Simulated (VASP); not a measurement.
Method: PBE GGA with D3 dispersion (Becke-Johnson damping), VASP's PBE PAW potentials (set 64) (plane waves; VASP).

A VASP calculation is set up with these files.

**INCAR**
```
! general
SYSTEM  = WS2, 4 layers
PREC    = Normal
ENCUT   = 400
LREAL   = .FALSE.
LASPH   = .TRUE.
SYMPREC = 1E-4

! electronic loop
EDIFF   = 1E-5
NELM    = 100
NELMIN  = 4
ALGO    = Normal
LMAXMIX = 6

! smearing
ISMEAR  = 0
SIGMA   = 0.05

! functional
GGA     = PE
IVDW    = 12

! ions
IBRION  = 2
NSW     = 60
ISIF    = 4
EDIFFG  = -0.03

! output
LWAVE   = .TRUE.
LCHARG  = .FALSE.
```

**KPOINTS**
```
Automatic
0
G
  12 12 1
0 0 0
```

File POSCAR:
```
WS2, 4 layers
1.0
  3.1500000000   0.0000000000   0.0000000000
 -1.5750000000   2.7279800000   0.0000000000
  0.0000000000   0.0000000000  37.6339200000
W S
4 8
Direct
  0.6666670000   0.3333330000   0.2544770000
  0.6666670000   0.3333330000   0.5818410000
  0.3333330000   0.6666670000   0.4181590000
  0.3333330000   0.6666670000   0.7455230000
  0.3333330000   0.6666670000   0.2963790000
  0.3333330000   0.6666670000   0.2125740000
  0.6666670000   0.3333330000   0.4600620000
  0.3333330000   0.6666670000   0.6237440000
  0.3333330000   0.6666670000   0.5399380000
  0.6666670000   0.3333330000   0.3762560000
  0.6666670000   0.3333330000   0.7874260000
  0.6666670000   0.3333330000   0.7036210000
```

POTCAR, in this order: W S (PBE.64 set). Program: vasp_std.

The resulting files:

File OUTCAR:
```
 ion  position               nearest neighbor table
   1  0.667  0.333  0.254-   5 2.41   5 2.41   5 2.41   6 2.41   6 2.41   6 2.41
   2  0.667  0.333  0.582-   9 2.41   8 2.41   9 2.41   8 2.41   9 2.41   8 2.41
   3  0.333  0.667  0.418-   7 2.41  10 2.41   7 2.41  10 2.41   7 2.41  10 2.41
   4  0.333  0.667  0.746-  12 2.41  12 2.41  12 2.41  11 2.41  11 2.41  11 2.41
   5  0.333  0.667  0.296-   1 2.41   1 2.41   1 2.41
   6  0.333  0.667  0.213-   1 2.41   1 2.41   1 2.41
   7  0.667  0.333  0.460-   3 2.41   3 2.41   3 2.41
   8  0.333  0.667  0.624-   2 2.41   2 2.41   2 2.41
   9  0.333  0.667  0.540-   2 2.41   2 2.41   2 2.41
  10  0.667  0.333  0.376-   3 2.41   3 2.41   3 2.41
  11  0.667  0.333  0.787-   4 2.41   4 2.41   4 2.41
  12  0.667  0.333  0.704-   4 2.41   4 2.41   4 2.41
  LATTYP: Found a hexagonal cell.
 ALAT       =     3.1500000000
 C/A-ratio  =    11.9472761905
 Subroutine PRICEL returns:
 Original cell was already a primitive cell.
 Subroutine GETGRP returns: Found 12 space group operations
The static configuration has the point symmetry D_3d.
The dynamic configuration has the point symmetry D_3d.
 Subroutine INISYM returns: Found 12 space group operations
 Subroutine IBZKPT returns following result:
 Found     19 irreducible k-points:

...
```

OSZICAR:
```
       N       E                     dE             d eps       ncg     rms          rms(c)
DAV:   1     0.434638257449E+03    0.43464E+03   -0.26564E+04  1642   0.115E+03
DAV:   2    -0.514368973049E+02   -0.48608E+03   -0.47554E+03  2205   0.273E+02
DAV:   3    -0.981893696656E+02   -0.46752E+02   -0.46260E+02  1912   0.888E+01
DAV:   4    -0.100295996306E+03   -0.21066E+01   -0.21009E+01  2406   0.187E+01
DAV:   5    -0.100348149880E+03   -0.52154E-01   -0.52098E-01  2252   0.304E+00    0.571E+01
DAV:   6    -0.955283384628E+02    0.48198E+01   -0.29141E+01  2377   0.183E+01    0.266E+01
DAV:   7    -0.949571926741E+02    0.57115E+00   -0.87983E+00  2157   0.122E+01    0.120E+01
DAV:   8    -0.947111588112E+02    0.24603E+00   -0.11988E+00  2267   0.481E+00    0.227E+00
DAV:   9    -0.946969746085E+02    0.14184E-01   -0.26908E-01  2531   0.190E+00    0.808E-01
DAV:  10    -0.946933895021E+02    0.35851E-02   -0.54303E-02  2342   0.972E-01    0.817E-01
DAV:  11    -0.946927877025E+02    0.60180E-03   -0.17919E-02  2236   0.542E-01    0.201E-01
DAV:  12    -0.946923064319E+02    0.48127E-03   -0.33326E-03  2169   0.263E-01    0.153E-01
DAV:  13    -0.946923140466E+02   -0.76147E-05   -0.27663E-04  2412   0.664E-02    0.991E-02
DAV:  14    -0.946923374043E+02   -0.23358E-04   -0.86111E-06  1353   0.164E-02    0.767E-02
DAV:  15    -0.946923994905E+02   -0.62086E-04   -0.27256E-04  2020   0.590E-02    0.323E-02
DAV:  16    -0.946924013750E+02   -0.18845E-05   -0.28468E-05  1582   0.239E-02
   1 F= -.99478180E+02 E0= -.99478180E+02  d E =-.994782E+02
       N       E                     dE             d eps       ncg     rms          rms(c)
DAV:   1    -0.946968251589E+02   -0.44257E-02   -0.14761E-01  1768   0.162E+00    0.289E-01
DAV:   2    -0.946947574867E+02    0.20677E-02   -0.96749E-03  2105   0.442E-01    0.197E-01
DAV:   3    -0.946945875555E+02    0.16993E-03   -0.12170E-03  2044   0.160E-01    0.923E-02
DAV:   4    -0.946944214219E+02    0.16613E-03   -0.37521E-04  2284   0.742E-02    0.656E-02
DAV:   5    -0.946943957753E+02    0.25647E-04   -0.12752E-04  2132   0.427E-02    0.346E-02
DAV:   6    -0.946944128748E+02   -0.17099E-04   -0.21572E-05  1420   0.228E-02    0.220E-02
DAV:   7    -0.946944314236E+02   -0.18549E-04   -0.70848E-06  1332   0.138E-02    0.539E-03
DAV:   8    -0.946944354026E+02   -0.39790E-05   -0.30615E-06  1281   0.835E-03
   2 F= -.99479261E+02 E0= -.99479261E+02  d E =-.108023E-02
       N       E                     dE             d eps       ncg     rms          rms(c)
DAV:   1    -0.946944258352E+02    0.55884E-05   -0.48496E-03  1776   0.294E-01    0.539E-02
DAV:   2    -0.946943615028E+02    0.64332E-04   -0.32300E-04  2081   0.812E-02    0.344E-02
DAV:   3    -0.946943572510E+02    0.42518E-05   -0.39628E-05  1827   0.294E-02    0.160E-02
DAV:   4    -0.946943544439E+02    0.28071E-05   -0.10076E-05  1275   0.139E-02
   3 F= -.99479352E+02 E0= -.99479352E+02  d E =-.117157E-02
       N       E                     dE             d eps       ncg     rms          rms(c)
DAV:   1    -0.946942907495E+02    0.66501E-04   -0.14048E-03  1776   0.159E-01    0.322E-02
DAV:   2    -0.946942661579E+02    0.24592E-04   -0.10527E-04  1905   0.452E-02    0.212E-02
DAV:   3    -0.946942638487E+02    0.23091E-05   -0.11970E-05  1267   0.172E-02    0.103E-02
DAV:   4    -0.946942622706E+02    0.15782E-05   -0.63014E-06  1115   0.113E-02
   4 F= -.99479354E+02 E0= -.99479354E+02  d E =-.117400E-02
       N       E                     dE             d eps       ncg     rms          rms(c)
DAV:   1    -0.946949273873E+02   -0.66354E-03   -0.27196E-02  1730   0.611E-01    0.155E-01
DAV:   2    -0.946948951431E+02    0.32244E-04   -0.16961E-03  2025   0.216E-01    0.105E-01
DAV:   3    -0.946948827540E+02    0.12389E-04   -0.91915E-05  2113   0.415E-02    0.718E-02
DAV:   4    -0.946948650303E+02    0.17724E-04   -0.67592E-05  1860   0.369E-02    0.214E-02
DAV:   5    -0.946948602703E+02    0.47600E-05   -0.25274E-05  1313   0.261E-02
   5 F= -.99479676E+02 E0= -.99479676E+02  d E =-.321097E-03
```

### OUTCAR
```
------------------------ aborting loop because EDIFF is reached ----------------------------------------
 Edisp (eV)   -4.78482
  FORCE on cell =-STRESS in cart. coord.  units (eV):
  Direction    XX          YY          ZZ          XY          YZ          ZX
  --------------------------------------------------------------------------------------
  Total      -0.50457    -0.50457    -0.62315    -0.00000    -0.00000     0.00000
  in kB      -2.49978    -2.49978    -3.08726    -0.00000    -0.00000     0.00000
  external pressure =       -2.70 kB  Pullay stress =        0.00 kB
  volume of cell :      323.39
      direct lattice vectors                 reciprocal lattice vectors
     3.153656508  0.000000000  0.000000000     0.317092238  0.183073290 -0.000000000
    -1.576828254  2.731146629 -0.000000000    -0.000000000  0.366146581 -0.000000000
    -0.000000000  0.000000000 37.546701278    -0.000000000  0.000000000  0.026633498
 POSITION                                       TOTAL-FORCE (eV/Angst)
 -----------------------------------------------------------------------------------
      1.57683      0.91038      9.55612         0.000000     -0.000000      0.026134
      1.57683      0.91038     21.84611         0.000000      0.000000     -0.001964
     -0.00000      1.82077     15.70059         0.000000     -0.000000      0.001964
     -0.00000      1.82077     27.99058        -0.000000      0.000000     -0.026134
     -0.00000      1.82077     11.12961         0.000000     -0.000000      0.022393
     -0.00000      1.82077      7.98202        -0.000000     -0.000000     -0.014097
      1.57683      0.91038     17.27364        -0.000000      0.000000      0.019206
     -0.00000      1.82077     23.41914         0.000000     -0.000000      0.017214
     -0.00000      1.82077     20.27306         0.000000     -0.000000     -0.019206
      1.57683      0.91038     14.12756        -0.000000      0.000000     -0.017214
      1.57683      0.91038     29.56468        -0.000000      0.000000      0.014097
      1.57683      0.91038     26.41709        -0.000000      0.000000     -0.022393
 -----------------------------------------------------------------------------------
    total drift:                                0.000000     -0.000000      0.000000
  FREE ENERGIE OF THE ION-ELECTRON SYSTEM (eV)
  ---------------------------------------------------
  free  energy   TOTEN  =       -99.4796755546 eV

  energy  without entropy=      -99.4796755546  energy(sigma->0) =      -99.47967555

 reached required accuracy - stopping structural energy minimisation
```
(Selected blocks of OUTCAR.)

File CONTCAR:
```
WS2, 4 layers
   1.00000000000000
     3.1536565076921494    0.0000000000000000    0.0000000000000000
    -1.5768282538460747    2.7311466286227746   -0.0000000000000000
    -0.0000000000000000    0.0000000000000000   37.5467012781641571
  W               S
     4     8
Direct
     0.6666669999999968    0.3333330000000032    0.2545128378678195
     0.6666669999999968    0.3333330000000032    0.5818383629131133
     0.3333330000000032    0.6666669999999968    0.4181616370868868
     0.3333330000000032    0.6666669999999968    0.7454871621321805
     0.3333330000000032    0.6666669999999968    0.2964204145878691
     0.3333330000000032    0.6666669999999968    0.2125890227721169
     0.6666669999999968    0.3333330000000032    0.4600575137896883
     0.3333330000000032    0.6666669999999968    0.6237335446802704
     0.3333330000000032    0.6666669999999968    0.5399424862103116
     0.6666669999999968    0.3333330000000032    0.3762664553197296
     0.6666669999999968    0.3333330000000032    0.7874109772278760
     0.6666669999999968    0.3333330000000032    0.7035795854121308
```

The cell is a sheet with vacuum, built from WS2 (2H layered).
